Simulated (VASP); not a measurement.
VASP runs on HgTe (atoms displaced from the space group 152 structure) share one base input (PBEsol GGA, plane waves, VASP's PBE PAW potentials (set 64)) and change the settings named in each case.

**KPOINTS**
```
Automatic mesh
0
Gamma
3 3 2
0 0 0
```

File POSCAR:
```
HgTe
10.423190
  0.4466425346   0.0000000000   0.0000000000
 -0.2233212673   0.3868037520   0.0000000000
  0.0000000000   0.0000000000   1.0000000000
Hg Te
3 3
Cart
  0.0713263562   0.1255963387  -0.0032910000
  0.3073793923  -0.0025776602   0.3344550000
 -0.1497860404   0.2642852108   0.6667440000
  0.1062109248   0.1871159282   0.5005120000
  0.2280876131  -0.0001164279   0.8358810000
 -0.1165761581   0.1993041145   0.1656980000
```

**INCAR**
```
LWAVE=.FALSE.
ENCUT=300
LREAL=.FALSE.
ISIF=2   # forces and stress, cell fixed
LASPH=.TRUE.   # aspherical one-centre terms
ALGO=Normal   # blocked Davidson
SIGMA=0.02   # width (eV)
PREC=Accurate
ISMEAR=-1   # Fermi-Dirac
EDIFF=1E-6   # SCF stop (eV)
SYSTEM=HgTe
LMAXMIX=6   # l cut-off of mixed one-centre charges
LCHARG=.FALSE.
NELM=100   # most electronic steps
GGA=PS   # PBEsol
```

POTCAR, in this order: Hg Te (PBE.64 set). Program: vasp_std.

| change | E(σ→0) (eV/atom) | pressure (GPa) | largest force (eV/Å) |
|---|---|---|---|
| base run | -2.1039 | -1.60 | 0.374 |
| GGA removed, POTCAR Hg Te (LDA.64 set) | -2.4123 | -3.03 | 0.364 |
| GGA_COMPAT = .FALSE., LNONCOLLINEAR = .TRUE., LSORBIT = .TRUE., MAGMOM = 0.0 0.0 0.0 0.0 0.0 0.0 0.0 0.0 0.0 0.0 0.0 0.0 0.0 0.0 0.0 0.0 0.0 0.0, program vasp_ncl | -2.2959 | … | … |
| KPOINTS 2×2×1 Γ-centred mesh | -1.9268 | 0.59 | 0.380 |

Task: What belongs in the gaps?

Result: 
- GGA_COMPAT = .FALSE., LNONCOLLINEAR = .TRUE., LSORBIT = .TRUE., MAGMOM = 0.0 0.0 0.0 0.0 0.0 0.0 0.0 0.0 0.0 0.0 0.0 0.0 0.0 0.0 0.0 0.0 0.0 0.0, program vasp_ncl, pressure (GPa): -1.73
- GGA_COMPAT = .FALSE., LNONCOLLINEAR = .TRUE., LSORBIT = .TRUE., MAGMOM = 0.0 0.0 0.0 0.0 0.0 0.0 0.0 0.0 0.0 0.0 0.0 0.0 0.0 0.0 0.0 0.0 0.0 0.0, program vasp_ncl, largest force (eV/Å): 0.370

Energies of different potentials or functionals have different zeros. Unless said otherwise, spin-orbit coupling is left out, though it shifts the bands of the heavy elements here.

Left out are runs that ran out of time, are held back, or changed the cell or the kind of run, fixed moments of cells without a moment, rows past the twelfth, gaps on odd meshes, pressures of charged cells and columns that move by less than the noise.

The structure comes from a computed database's HgTe entry; how it stands against other phases isn't given here. The cell was not relaxed at this level, its atoms were moved at random.
